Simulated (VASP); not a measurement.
All values below come from LDA (Ceperley-Alder, Perdew-Zunger), VASP's LDA PAW potentials (set 64) (plane waves; VASP).

Input for VASP

INCAR:
```
SYSTEM=HgTe
PREC=Accurate; ENCUT=400; LREAL=.False.
LASPH=.True.
EDIFF=1E-6; NELM=100; ALGO=Normal
LMAXMIX=6
ISMEAR=1; SIGMA=0.1
ISIF=2
LWAVE=.True.; LCHARG=.False.; LORBIT=11
```

File KPOINTS_OPT:
```
k-points along high-symmetry lines
15
Line-mode
Reciprocal
  0.000000   0.000000   0.000000 ! GAMMA
  0.500000   0.500000   0.000000 ! S

  0.000000   0.000000   0.000000 ! GAMMA
  0.000000   0.000000   0.500000 ! Z

  0.000000   0.000000   0.000000 ! GAMMA
  0.500000   0.000000   0.000000 ! X

  0.000000   0.000000   0.000000 ! GAMMA
  0.000000   0.500000   0.000000 ! Y

  0.000000   0.000000   0.000000 ! GAMMA
  0.500000   0.000000   0.500000 ! U

  0.000000   0.000000   0.000000 ! GAMMA
  0.000000   0.500000   0.500000 ! T

  0.500000   0.500000   0.000000 ! S
  0.500000   0.500000   0.500000 ! R

  0.000000   0.000000   0.500000 ! Z
  0.500000   0.500000   0.500000 ! R
```

### POSCAR
```
HgTe
1.0
  6.4957849368   0.0000000000   0.0000000000
  0.0000000000   4.6106498322   0.0000000000
  0.0000000000   0.0000000000   4.5192584908
Hg Te
2 2
Cart
  6.4813871152   0.0000000000   0.0000000000
  3.2334946468   2.3053249161   2.2596292454
  1.6383440558   0.0000000000   2.2596292454
  4.8862365242   2.3053249161   0.0000000000
```

File KPOINTS:
```
Automatic
0
Gamma
  5 7 7
```

POTCAR, in this order: Hg Te (LDA.64 set). Program: vasp_std.

What VASP printed:

File OUTCAR:
```
 ion  position               nearest neighbor table
   1  0.998  0.000  0.000-   3 2.80   3 2.80   4 2.80   4 2.80
   2  0.498  0.500  0.500-   4 2.80   4 2.80   3 2.80   3 2.80
   3  0.252  0.000  0.500-   1 2.80   1 2.80   2 2.80   2 2.80
   4  0.752  0.500  0.000-   2 2.80   2 2.80   1 2.80   1 2.80
  LATTYP: Found a simple orthorhombic cell.
 ALAT       =     4.5192584908
 B/A-ratio  =     1.0202226409
 C/A-ratio  =     1.4373563606
 Subroutine PRICEL returns following result:
  LATTYP: Found a body centered orthorhombic cell.
 ALAT       =     4.5192584908
 B/A-ratio  =     1.0202226409
 C/A-ratio  =     1.4373563606
 Subroutine GETGRP returns: Found  4 space group operations
The static configuration has the point symmetry C_2v.
The dynamic configuration has the point symmetry C_2v.
 Subroutine INISYM returns: Found  4 space group operations
 Subroutine IBZKPT returns following result:
 Found     48 irreducible k-points:

 Following reciprocal coordinates:
            Coordinates               Weight
  0.000000  0.000000  0.000000      1.000000
  0.200000  0.000000  0.000000      2.000000
  0.400000  0.000000  0.000000      2.000000
  0.000000  0.142857  0.000000      2.000000
  0.200000  0.142857  0.000000      4.000000
  0.400000  0.142857  0.000000      4.000000
  0.000000  0.285714  0.000000      2.000000
  0.200000  0.285714  0.000000      4.000000
  0.400000  0.285714  0.000000      4.000000
  0.000000  0.428571  0.000000      2.000000
  0.200000  0.428571  0.000000      4.000000
  0.400000  0.428571  0.000000      4.000000
  0.000000  0.000000  0.142857      2.000000
  0.200000  0.000000  0.142857      4.000000
  0.400000  0.000000  0.142857      4.000000
  0.000000  0.142857  0.142857      4.000000
  0.200000  0.142857  0.142857      8.000000
...
```

### OSZICAR
```
       N       E                     dE             d eps       ncg     rms          rms(c)
DAV:   1     0.208306354353E+03    0.20831E+03   -0.13914E+04  2112   0.115E+03
DAV:   2     0.532486567960E+00   -0.20777E+03   -0.20272E+03  2364   0.291E+02
DAV:   3    -0.103740301015E+02   -0.10907E+02   -0.10860E+02  2478   0.679E+01
DAV:   4    -0.105233322114E+02   -0.14930E+00   -0.14924E+00  2748   0.735E+00
DAV:   5    -0.105246733192E+02   -0.13411E-02   -0.13410E-02  2556   0.725E-01    0.112E+01
DAV:   6    -0.100957396918E+02    0.42893E+00   -0.11517E+00  2250   0.126E+01    0.847E+00
DAV:   7    -0.100763776480E+02    0.19362E-01   -0.38247E-01  2256   0.375E+00    0.273E+00
DAV:   8    -0.100684800875E+02    0.78976E-02   -0.52876E-02  2208   0.246E+00    0.903E-01
DAV:   9    -0.100683724625E+02    0.10763E-03   -0.44519E-03  2448   0.690E-01    0.283E-01
DAV:  10    -0.100682254417E+02    0.14702E-03   -0.55432E-04  2396   0.232E-01    0.495E-02
DAV:  11    -0.100682278314E+02   -0.23897E-05   -0.22875E-04  2232   0.131E-01    0.519E-02
DAV:  12    -0.100682250319E+02    0.27995E-05   -0.13377E-05  2358   0.330E-02    0.447E-02
DAV:  13    -0.100682220741E+02    0.29578E-05   -0.11115E-05  2238   0.240E-02    0.196E-02
DAV:  14    -0.100682220858E+02   -0.11697E-07   -0.19563E-06  1202   0.117E-02
   1 F= -.10068222E+02 E0= -.10068179E+02  d E =-.129586E-03
       N       E                     dE             ncg
       N       E                     dE             ncg
       N       E                     dE             ncg
```

### OUTCAR
```
------------------------ aborting loop because EDIFF is reached ----------------------------------------
  FORCE on cell =-STRESS in cart. coord.  units (eV):
  Direction    XX          YY          ZZ          XY          YZ          ZX
  --------------------------------------------------------------------------------------
  Total       -0.4879995     -0.7361240     -0.0045992      0.0000000      0.0000000      0.0000000
  in kB       -5.7765564     -8.7136597     -0.0544420      0.0000000      0.0000000      0.0000000
  external PRESSURE =      -4.8482194 kB  Pullay stress =       0.0000000 kB
  volume of cell :      135.35
      direct lattice vectors                 reciprocal lattice vectors
     6.495784937  0.000000000  0.000000000     0.153945983  0.000000000  0.000000000
     0.000000000  4.610649832  0.000000000     0.000000000  0.216889167  0.000000000
     0.000000000  0.000000000  4.519258491     0.000000000  0.000000000  0.221275238
 POSITION                                       TOTAL-FORCE (eV/Angst)
 -----------------------------------------------------------------------------------
      6.48139      0.00000      0.00000         0.000971     -0.000000      0.000000
      3.23349      2.30532      2.25963         0.000971     -0.000000      0.000000
      1.63834      0.00000      2.25963        -0.000971      0.000000      0.000000
      4.88624      2.30532      0.00000        -0.000971      0.000000      0.000000
 -----------------------------------------------------------------------------------
    total drift:                                0.000023     -0.000000     -0.000000
  FREE ENERGIE OF THE ION-ELECTRON SYSTEM (eV)
  ---------------------------------------------------
  free  energy   TOTEN  =       -10.0682220858 eV

  energy  without entropy=      -10.0680925000  energy(sigma->0) =      -10.06817889

 total charge

# of ion       s       p       d       tot
------------------------------------------
    1        0.756   0.423   9.350  10.529
    2        0.756   0.423   9.350  10.529
    3        1.377   1.970   0.035   3.381
    4        1.377   1.970   0.035   3.381
--------------------------------------------------
tot          4.266   4.785  18.770  27.821
```
(Selected blocks of OUTCAR.)

The compound is HgTe in the zinc blende structure. This is a bulk cell, without vacuum, strained like a (110) film: +1 % along each of the first two axes, with the third relaxed. The strains are counted from a reference cell that was itself not exactly cubic, so the first two lengths are not in the ratio √2.
